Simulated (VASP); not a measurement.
Method: PBE GGA with D3 dispersion (Becke-Johnson damping), VASP's PBE PAW potentials (set 64) (plane waves; VASP).

Input for VASP

**POSCAR**
```
PtSe2, 2 layers
1.0
  3.7300000000   0.0000000000   0.0000000000
 -1.8650000000   3.2302750000   0.0000000000
  0.0000000000   0.0000000000  23.6708000000
Se Pt
4 2
Cartesian
  1.8650018650   1.0767572566   7.9999966052
 -0.0000018650   2.1535177434  10.5907893360
  1.8650018650   1.0767572566  13.0800106640
 -0.0000018650   2.1535177434  15.6708033948
  0.0000000000   0.0000000000   9.2954048060
  0.0000000000   0.0000000000  14.3753951940
```

INCAR:
```
SYSTEM = PtSe2, 2 layers
PREC = Normal; ENCUT = 400; LREAL = .False.
LASPH = .True.; SYMPREC = 1E-4
EDIFF = 1E-5; NELM = 100; NELMIN = 4
ALGO = Normal; LMAXMIX = 6
ISMEAR = 0; SIGMA = 0.05
GGA = PE; IVDW = 12
IBRION = 2; NSW = 60; ISIF = 4
EDIFFG = -0.03
LWAVE = .True.; LCHARG = .False.
```

File KPOINTS:
```
Automatic mesh
0
gamma
12 12 1
```

POTCAR, in this order: Se Pt (PBE.64 set). Program: vasp_std.

Output of the run:

### OUTCAR
```
 ion  position               nearest neighbor table
   1  0.667  0.333  0.338-   5 2.51   5 2.51   5 2.51
   2  0.333  0.667  0.447-   5 2.51   5 2.51   5 2.51
   3  0.667  0.333  0.553-   6 2.51   6 2.51   6 2.51
   4  0.333  0.667  0.662-   6 2.51   6 2.51   6 2.51
   5  0.000  0.000  0.393-   2 2.51   2 2.51   2 2.51   1 2.51   1 2.51   1 2.51
   6  0.000  0.000  0.607-   3 2.51   3 2.51   3 2.51   4 2.51   4 2.51   4 2.51
  LATTYP: Found a hexagonal cell.
 ALAT       =     3.7300000000
 C/A-ratio  =     6.3460589812
 Subroutine PRICEL returns:
 Original cell was already a primitive cell.
 Subroutine GETGRP returns: Found 12 space group operations
The static configuration has the point symmetry D_3d.
The dynamic configuration has the point symmetry D_3d.
 Subroutine INISYM returns: Found 12 space group operations
 Subroutine IBZKPT returns following result:
 Found     19 irreducible k-points:

 Following reciprocal coordinates:
            Coordinates               Weight
  0.000000  0.000000  0.000000      1.000000
  0.083333 -0.000000  0.000000      6.000000
  0.166667 -0.000000  0.000000      6.000000
  0.250000 -0.000000  0.000000      6.000000
  0.333333 -0.000000  0.000000      6.000000
  0.416667  0.000000  0.000000      6.000000
  0.500000 -0.000000  0.000000      3.000000
  0.083333  0.083333  0.000000      6.000000
  0.166667  0.083333  0.000000     12.000000
  0.250000  0.083333  0.000000     12.000000
  0.333333  0.083333  0.000000     12.000000
  0.416667  0.083333  0.000000     12.000000
  0.166667  0.166667  0.000000      6.000000
  0.250000  0.166667  0.000000     12.000000
  0.333333  0.166667  0.000000     12.000000
  0.416667  0.166667  0.000000      6.000000
  0.250000  0.250000  0.000000      6.000000
  0.333333  0.250000  0.000000     12.000000
  0.333333  0.333333  0.000000      2.000000
   k-points           NKPTS =     19   k-points in BZ     NKDIM =     19   number of bands    NBANDS=     26
   number of dos      NEDOS =    301   number of ions     NIONS =      6
   total plane-waves  NPLWV =  38880
   dimension x,y,z NGX =    18 NGY =   18 NGZ =  120
   dimension x,y,z NGXF=    36 NGYF=   36 NGZF=  240
   ions per type =               4   2
   PREC   = normal    normal or accurate (medium, high low for compatibility)
   ISTART =      0    job   : 0-new  1-cont  2-samecut
   ICHARG =      2    charge: 1-file 2-atom 10-const
   ISPIN  =      1    spin polarized calculation?
   LNONCOLLINEAR =      F non collinear calculations
   LSORBIT =      F    spin-orbit coupling
   INIWAV =      1    electr: 0-lowe 1-rand  2-diag
   ENCUT  =  400.0 eV  29.40 Ry    5.42 a.u.   6.08  6.08 38.60*2*pi/ulx,y,z
   NELM   =    100;   NELMIN=  4; NELMDL= -5     # of ELM steps
   EDIFF  = 0.1E-04   stopping-criterion for ELM
   LREAL  =      F    real-space projection
   NLSPLINE    = F    spline interpolate recip. space projectors
   LMAXMIX     =    6 max onsite mixed and CHGCAR
   VOSKOWN=      0    Vosko Wilk Nusair interpolation
   EDIFFG = -.3E-01   stopping-criterion for IOM
   NSW    =     60    number of steps for IOM
   NBLOCK =      1;   KBLOCK =     60    inner block; outer block
   IBRION =      2    ionic relax: 0-MD 1-quasi-New 2-CG
   NFREE  =      1    steps in history (QN), initial steepest desc. (CG)
   ISIF   =      4    stress and relaxation
   ISYM   =      2    0-nonsym 1-usesym 2-fastsym
   TEIN   =    0.0    initial temperature
   TEBEG  =    0.0;   TEEND  =   0.0 temperature during run
   SMASS  =  -3.00    Nose mass-parameter (am)
   PSTRESS=    0.0 pullay stress
   NELECT =      44.0000    total number of electrons
   EFERMI =   0.00;   METHOD = LEGACY
   ISMEAR =     0;   SIGMA  =   0.05  broadening in eV -4-tet -1-fermi 0-gaus
   IALGO  =     38    algorithm
...
```

### OSZICAR
```
       N       E                     dE             d eps       ncg     rms          rms(c)
DAV:   1     0.304642720263E+03    0.30464E+03   -0.15201E+04   988   0.110E+03
DAV:   2    -0.196210155155E+00   -0.30484E+03   -0.29760E+03  1386   0.230E+02
DAV:   3    -0.293428876119E+02   -0.29147E+02   -0.28517E+02  1240   0.779E+01
DAV:   4    -0.301229037067E+02   -0.78002E+00   -0.77053E+00  1264   0.133E+01
DAV:   5    -0.301430077458E+02   -0.20104E-01   -0.19919E-01  1258   0.204E+00    0.180E+01
DAV:   6    -0.288790255108E+02    0.12640E+01   -0.10617E+01  1006   0.263E+01    0.105E+01
DAV:   7    -0.285854007110E+02    0.29362E+00   -0.28531E+00   994   0.143E+01    0.447E+00
DAV:   8    -0.285113511621E+02    0.74050E-01   -0.20674E-01  1092   0.356E+00    0.110E+00
DAV:   9    -0.285017305288E+02    0.96206E-02   -0.62275E-02  1048   0.199E+00    0.305E-01
DAV:  10    -0.285020703568E+02   -0.33983E-03   -0.63775E-03  1134   0.530E-01    0.150E-01
DAV:  11    -0.285021629584E+02   -0.92602E-04   -0.23716E-04  1338   0.850E-02    0.672E-02
DAV:  12    -0.285021764701E+02   -0.13512E-04   -0.10697E-04  1162   0.684E-02    0.199E-02
DAV:  13    -0.285021906086E+02   -0.14139E-04   -0.35558E-05   694   0.412E-02    0.101E-02
DAV:  14    -0.285022051751E+02   -0.14566E-04   -0.61002E-06   500   0.120E-02    0.497E-03
DAV:  15    -0.285022171429E+02   -0.11968E-04   -0.26273E-06   498   0.819E-03    0.263E-03
DAV:  16    -0.285022271553E+02   -0.10012E-04   -0.11426E-06   494   0.584E-03    0.920E-04
DAV:  17    -0.285022364828E+02   -0.93275E-05   -0.23085E-06   600   0.440E-03
   1 F= -.30787510E+02 E0= -.30787510E+02  d E =-.307875E+02
       N       E                     dE             d eps       ncg     rms          rms(c)
DAV:   1    -0.285059499210E+02   -0.37228E-02   -0.20196E+00   988   0.695E+00    0.390E-01
DAV:   2    -0.285099246873E+02   -0.39748E-02   -0.43844E-02  1160   0.124E+00    0.188E-01
DAV:   3    -0.285097849283E+02    0.13976E-03   -0.93809E-04  1188   0.189E-01    0.116E-01
DAV:   4    -0.285097788556E+02    0.60727E-05   -0.46681E-04  1072   0.117E-01    0.237E-02
DAV:   5    -0.285097747085E+02    0.41471E-05   -0.31987E-05   820   0.440E-02
   2 F= -.30795002E+02 E0= -.30795002E+02  d E =-.749217E-02
       N       E                     dE             d eps       ncg     rms          rms(c)
DAV:   1    -0.285098026311E+02   -0.23775E-04   -0.22878E-02   988   0.738E-01    0.450E-02
DAV:   2    -0.285098477281E+02   -0.45097E-04   -0.50785E-04  1162   0.133E-01    0.206E-02
DAV:   3    -0.285098463725E+02    0.13556E-05   -0.94236E-06   542   0.206E-02    0.126E-02
DAV:   4    -0.285098469033E+02   -0.53081E-06   -0.77604E-06   494   0.164E-02
   3 F= -.30795069E+02 E0= -.30795069E+02  d E =-.755887E-02
       N       E                     dE             d eps       ncg     rms          rms(c)
DAV:   1    -0.285113067918E+02   -0.14604E-02   -0.11736E-01   988   0.166E+00    0.168E-01
DAV:   2    -0.285116757430E+02   -0.36895E-03   -0.52770E-03  1126   0.342E-01    0.753E-02
DAV:   3    -0.285116328487E+02    0.42894E-04   -0.14606E-04  1150   0.695E-02    0.422E-02
DAV:   4    -0.285116186776E+02    0.14171E-04   -0.87395E-05  1164   0.489E-02    0.127E-02
DAV:   5    -0.285116166033E+02    0.20744E-05   -0.16329E-05   502   0.234E-02
   4 F= -.30796339E+02 E0= -.30796339E+02  d E =-.127013E-02
       N       E                     dE             d eps       ncg     rms          rms(c)
DAV:   1    -0.285119802055E+02   -0.36153E-03   -0.37854E-02   988   0.945E-01    0.959E-02
DAV:   2    -0.285120966461E+02   -0.11644E-03   -0.17148E-03  1126   0.195E-01    0.424E-02
DAV:   3    -0.285120807748E+02    0.15871E-04   -0.49495E-05  1076   0.405E-02    0.238E-02
DAV:   4    -0.285120755080E+02    0.52668E-05   -0.27368E-05   690   0.281E-02
   5 F= -.30796513E+02 E0= -.30796512E+02  d E =-.144340E-02
```

### OUTCAR
```
------------------------ aborting loop because EDIFF is reached ----------------------------------------
 Edisp (eV)   -2.28444
  FORCE on cell =-STRESS in cart. coord.  units (eV):
  Direction    XX          YY          ZZ          XY          YZ          ZX
  --------------------------------------------------------------------------------------
  Total      -0.30803    -0.30803    -0.44889    -0.00000     0.00000     0.00000
  in kB      -1.73039    -1.73039    -2.52166    -0.00000     0.00000     0.00000
  external pressure =       -1.99 kB  Pullay stress =        0.00 kB
  volume of cell :      285.21
      direct lattice vectors                 reciprocal lattice vectors
     3.733323569  0.000000000  0.000000000     0.267857843  0.154647786 -0.000000000
    -1.866661784  3.233153299 -0.000000000    -0.000000000  0.309295572 -0.000000000
    -0.000000000  0.000000000 23.628673160    -0.000000000  0.000000000  0.042321462
 POSITION                                       TOTAL-FORCE (eV/Angst)
 -----------------------------------------------------------------------------------
      1.86666      1.07772      7.96817        -0.000000      0.000000      0.027303
     -0.00000      2.15544     10.58657         0.000000     -0.000000      0.003167
      1.86666      1.07772     13.04210        -0.000000      0.000000     -0.003167
     -0.00000      2.15544     15.66050         0.000000     -0.000000     -0.027303
     -1.86666      3.23315      9.29152        -0.000000      0.000000      0.027672
     -0.00000      0.00000     14.33715         0.000000     -0.000000     -0.027672
 -----------------------------------------------------------------------------------
    total drift:                                0.000000      0.000000      0.000000
  FREE ENERGIE OF THE ION-ELECTRON SYSTEM (eV)
  ---------------------------------------------------
  free  energy   TOTEN  =       -30.7965125645 eV

  energy  without entropy=      -30.7965122221  energy(sigma->0) =      -30.79651239

 reached required accuracy - stopping structural energy minimisation
```
(Selected blocks of OUTCAR.)

File CONTCAR:
```
PtSe2, 2 layers
   1.00000000000000
     3.7333235689686997    0.0000000000000000    0.0000000000000000
    -1.8666617844843498    3.2331532986869846   -0.0000000000000000
    -0.0000000000000001    0.0000000000000002   23.6286731595932729
  Se              Pt
     4     2
Direct
     0.6666669999999968    0.3333330000000032    0.3372245611605241
     0.3333330000000032    0.6666669999999968    0.4480393112124429
     0.6666669999999968    0.3333330000000032    0.5519606887875571
     0.3333330000000032    0.6666669999999968    0.6627754388394761
     0.0000000000000000    1.0000000000000000    0.3932306701235158
     0.0000000000000000    0.0000000000000000    0.6067693298764844
```

File OUTCAR:
```
 val. band max:       -0.1141812194   @ k =   0.0833  -0.0000   0.0000

 cond. band min:       0.1832336610   @ k =   0.2500  -0.0000   0.0000


 Fermi energy:         0.0346025306

 k-point     1 :       0.0000    0.0000    0.0000
  band No.  band energies     occupation
      1     -15.2684      2.00000
      2     -14.8628      2.00000
      3     -13.5008      2.00000
      4     -12.9518      2.00000
      5      -6.5756      2.00000
      6      -6.0857      2.00000
      7      -6.0857      2.00000
      8      -6.0525      2.00000
      9      -6.0525      2.00000
     10      -5.6250      2.00000
     11      -3.8206      2.00000
     12      -3.8206      2.00000
     13      -3.8042      2.00000
     14      -3.8042      2.00000
     15      -2.5745      2.00000
     16      -2.1426      2.00000
     17      -1.9801      2.00000
     18      -1.2129      2.00000
     19      -1.2129      2.00000
     20      -0.9464      2.00000
     21      -0.9464      2.00000
     22      -0.3738      2.00000
     23       1.6778      0.00000
     24       1.6778      0.00000
     25       2.1353      0.00000
     26       2.1353      0.00000

 k-point     2 :       0.0833   -0.0000    0.0000
  band No.  band energies     occupation
      1     -15.1950      2.00000
      2     -14.7904      2.00000
      3     -13.4921      2.00000
      4     -12.9690      2.00000
      5      -6.5376      2.00000
      6      -6.0976      2.00000
      7      -6.0492      2.00000
      8      -6.0440      2.00000
      9      -6.0047      2.00000
     10      -5.5370      2.00000
     11      -3.9395      2.00000
     12      -3.9012      2.00000
     13      -3.8850      2.00000
     14      -3.8546      2.00000
     15      -2.6408      2.00000
     16      -2.4566      2.00000
     17      -1.9798      2.00000
     18      -1.3126      2.00000
     19      -1.2129      2.00000
     20      -1.0514      2.00000
     21      -0.9369      2.00000
     22      -0.1142      1.99997
...
```

Unless said otherwise, spin-orbit coupling is left out, though it shifts the bands of the heavy elements here.

The cell is a sheet with vacuum, built from PtSe2 (1T layered).
